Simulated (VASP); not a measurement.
These are LDA (Ceperley-Alder, Perdew-Zunger), VASP's LDA PAW potentials (set 64) (plane waves; VASP) values and carry that method's errors.

VASP ran on this input.

KPOINTS:
```
kpoints
0
gamma
 7 7 7
0 0 0
```

### INCAR
```
SYSTEM = K2S
PREC = Accurate
ENCUT = 500
EDIFF = 1E-6
NELM = 100
ALGO = Normal
LREAL = .FALSE.
LASPH = .TRUE.
ISMEAR = 0
SIGMA = 0.05
LWAVE = .FALSE.
LCHARG = .FALSE.
IBRION = 2
ISIF = 3
NSW = 40
EDIFFG = -0.02
PSTRESS = 450
```

### POSCAR
```
K2S
1
    0.0000000000     2.9826890876     2.9826890876
    2.9826890876     0.0000000000     2.9826890876
    2.9826890876     2.9826890876    -0.0000000000
K S
2 1
Direct
  0.2500000000   0.2500000000   0.2500000000
  0.7500000000   0.7500000000   0.7500000000
  0.0000000000   1.0000000000   1.0000000000
```

POTCAR, in this order: K_sv S (LDA.64 set). Program: vasp_std.

Output

### OUTCAR
```
 ion  position               nearest neighbor table
   1  0.250  0.250  0.250-   3 2.58   3 2.58   3 2.58   3 2.58   2 2.98   2 2.98   2 2.98   2 2.98
                             2 2.98   2 2.98
   2  0.750  0.750  0.750-   3 2.58   3 2.58   3 2.58   3 2.58   1 2.98   1 2.98   1 2.98   1 2.98
                             1 2.98   1 2.98
   3  0.000  0.000  0.000-   2 2.58   2 2.58   2 2.58   1 2.58   1 2.58   1 2.58   2 2.58   1 2.58
  LATTYP: Found a face centered cubic cell.
 ALAT       =     5.9653781752
 Subroutine PRICEL returns:
 Original cell was already a primitive cell.
 Subroutine GETGRP returns: Found 48 space group operations
The static configuration has the point symmetry O_h .
The dynamic configuration has the point symmetry O_h .
 Subroutine INISYM returns: Found 48 space group operations
 Subroutine IBZKPT returns following result:
 Found     20 irreducible k-points:

 Following reciprocal coordinates:
            Coordinates               Weight
  0.000000  0.000000  0.000000      1.000000
  0.142857  0.000000  0.000000      8.000000
  0.285714  0.000000  0.000000      8.000000
  0.428571  0.000000  0.000000      8.000000
  0.142857  0.142857  0.000000      6.000000
  0.285714  0.142857  0.000000     24.000000
  0.428571  0.142857  0.000000     24.000000
 -0.428571  0.142857  0.000000     24.000000
 -0.285714  0.142857  0.000000     24.000000
 -0.142857  0.142857  0.000000     12.000000
  0.285714  0.285714  0.000000      6.000000
  0.428571  0.285714  0.000000     24.000000
 -0.428571  0.285714  0.000000     24.000000
 -0.285714  0.285714  0.000000     12.000000
  0.428571  0.428571  0.000000      6.000000
 -0.428571  0.428571  0.000000     12.000000
  0.428571  0.285714  0.142857     24.000000
 -0.428571  0.285714  0.142857     48.000000
 -0.428571  0.428571  0.142857     24.000000
 -0.285714  0.428571  0.142857     24.000000
   k-points           NKPTS =     20   k-points in BZ     NKDIM =     20   number of bands    NBANDS=     16
   number of dos      NEDOS =    301   number of ions     NIONS =      3
   total plane-waves  NPLWV =  32768
   dimension x,y,z NGX =    32 NGY =   32 NGZ =   32
   dimension x,y,z NGXF=    64 NGYF=   64 NGZF=   64
   ions per type =               2   1
   PREC   = accura    normal or accurate (medium, high low for compatibility)
   ISTART =      0    job   : 0-new  1-cont  2-samecut
   ICHARG =      2    charge: 1-file 2-atom 10-const
   ISPIN  =      1    spin polarized calculation?
   LNONCOLLINEAR =      F non collinear calculations
   LSORBIT =      F    spin-orbit coupling
   INIWAV =      1    electr: 0-lowe 1-rand  2-diag
   ENCUT  =  500.0 eV  36.75 Ry    6.06 a.u.   7.69  7.69  7.69*2*pi/ulx,y,z
   NELM   =    100;   NELMIN=  2; NELMDL= -5     # of ELM steps
   EDIFF  = 0.1E-05   stopping-criterion for ELM
   LREAL  =      F    real-space projection
   NLSPLINE    = F    spline interpolate recip. space projectors
   LMAXMIX     =    2 max onsite mixed and CHGCAR
   VOSKOWN=      0    Vosko Wilk Nusair interpolation
   EDIFFG = -.2E-01   stopping-criterion for IOM
   NSW    =     40    number of steps for IOM
   NBLOCK =      1;   KBLOCK =     40    inner block; outer block
   IBRION =      2    ionic relax: 0-MD 1-quasi-New 2-CG
   NFREE  =      1    steps in history (QN), initial steepest desc. (CG)
   ISIF   =      3    stress and relaxation
   ISYM   =      2    0-nonsym 1-usesym 2-fastsym
   TEIN   =    0.0    initial temperature
   TEBEG  =    0.0;   TEEND  =   0.0 temperature during run
   SMASS  =  -3.00    Nose mass-parameter (am)
   PSTRESS=  450.0 pullay stress
   NELECT =      24.0000    total number of electrons
   EFERMI =   0.00;   METHOD = LEGACY
   ISMEAR =     0;   SIGMA  =   0.05  broadening in eV -4-tet -1-fermi 0-gaus
   IALGO  =     38    algorithm
   LDIAG  =      T    sub-space diagonalisation (order eigenvalues)
...
```

File OSZICAR:
```
       N       E                     dE             d eps       ncg     rms          rms(c)
DAV:   1     0.183248426386E+03    0.18325E+03   -0.11709E+04   640   0.138E+03
DAV:   2     0.526017654526E+01   -0.17799E+03   -0.17471E+03   680   0.407E+02
DAV:   3    -0.845819561616E+01   -0.13718E+02   -0.13702E+02  1240   0.841E+01
DAV:   4    -0.867411423073E+01   -0.21592E+00   -0.21590E+00   840   0.102E+01
DAV:   5    -0.868063022527E+01   -0.65160E-02   -0.65159E-02  1104   0.145E+00    0.173E+01
DAV:   6    -0.705842194168E+01    0.16222E+01   -0.45050E+00   752   0.130E+01    0.138E+01
DAV:   7    -0.695710305320E+01    0.10132E+00   -0.17555E+00   864   0.641E+00    0.790E+00
DAV:   8    -0.696996602703E+01   -0.12863E-01   -0.59131E-01   752   0.545E+00    0.265E+00
DAV:   9    -0.694519375694E+01    0.24772E-01   -0.19275E-01   776   0.283E+00    0.520E-01
DAV:  10    -0.694571198890E+01   -0.51823E-03   -0.85369E-03   896   0.624E-01    0.791E-01
DAV:  11    -0.694542693327E+01    0.28506E-03   -0.71332E-04   896   0.243E-01    0.933E-02
DAV:  12    -0.694527902058E+01    0.14791E-03   -0.83828E-04   912   0.181E-01    0.730E-02
DAV:  13    -0.694528489805E+01   -0.58775E-05   -0.64975E-05   872   0.531E-02    0.198E-02
DAV:  14    -0.694528530542E+01   -0.40737E-06   -0.18304E-06   880   0.106E-02
   1 F= 0.79605351E+01 E0= 0.79605351E+01  d E =0.796054E+01
```

**OUTCAR**
```
------------------------ aborting loop because EDIFF is reached ----------------------------------------
  FORCE on cell =-STRESS in cart. coord.  units (eV):
  Direction    XX          YY          ZZ          XY          YZ          ZX
  --------------------------------------------------------------------------------------
  Total       14.8743103     14.8743103     14.8743103      0.0000000      0.0000000     -0.0000000
  in kB      449.0487247    449.0487247    449.0487247      0.0000000      0.0000000     -0.0000000
  external PRESSURE =      -0.9512753 kB  Pullay stress =     450.0000000 kB
  volume of cell :       53.07
      direct lattice vectors                 reciprocal lattice vectors
     0.000000000  2.982689088  2.982689088    -0.167633966  0.167633966  0.167633966
     2.982689088  0.000000000  2.982689088     0.167633966 -0.167633966  0.167633966
     2.982689088  2.982689088  0.000000000     0.167633966  0.167633966 -0.167633966
  FREE ENERGIE OF THE ION-ELECTRON SYSTEM (eV)
  ---------------------------------------------------
  free  energy   TOTEN  =        -6.9452853054 eV

  energy  without entropy=       -6.9452853054  energy(sigma->0) =       -6.94528531
  enthalpy is  TOTEN    =         7.9605350560 eV   P V=       14.9058203615

 reached required accuracy - stopping structural energy minimisation
```
(Selected blocks of OUTCAR.)

File OUTCAR:
```
 val. band max:        3.1895617108   @ k =   0.4286   0.4286   0.0000

 cond. band min:       5.8318127421   @ k =  -0.4286   0.4286   0.0000


 Fermi energy:         3.4179253891

 k-point     1 :       0.0000    0.0000    0.0000
  band No.  band energies     occupation
      1     -25.7927      2.00000
      2     -24.8843      2.00000
      3      -9.8354      2.00000
      4      -9.8354      2.00000
      5      -9.8354      2.00000
      6      -8.6528      2.00000
      7      -8.6528      2.00000
      8      -8.6528      2.00000
      9      -7.4015      2.00000
     10       1.4871      2.00000
     11       1.4871      2.00000
     12       1.4871      2.00000
     13       6.8321      0.00000
     14       7.2901      0.00000
     15       7.2901      0.00000
     16      12.7650      0.00000

 k-point     2 :       0.1429    0.0000    0.0000
  band No.  band energies     occupation
      1     -25.7442      2.00000
      2     -24.9257      2.00000
      3      -9.8783      2.00000
      4      -9.8000      2.00000
      5      -9.8000      2.00000
      6      -9.1708      2.00000
      7      -8.7363      2.00000
      8      -8.7363      2.00000
      9      -6.8119      2.00000
     10       1.5092      2.00000
     11       1.6520      2.00000
     12       1.6520      2.00000
     13       7.4535      0.00000
     14       7.5207      0.00000
     15       7.5207      0.00000
     16      11.5992      0.00000

 k-point     3 :       0.2857    0.0000    0.0000
  band No.  band energies     occupation
      1     -25.6102      2.00000
      2     -25.0437      2.00000
      3     -10.2217      2.00000
      4      -9.6903      2.00000
      5      -9.6903      2.00000
      6      -9.5258      2.00000
      7      -8.9522      2.00000
      8      -8.9522      2.00000
      9      -6.0792      2.00000
     10       1.7890      2.00000
     11       2.0564      2.00000
     12       2.0564      2.00000
     13       8.1220      0.00000
...
```

The compound is K2S in the antifluorite structure. It was relaxed first under an external pressure of 45 GPa.
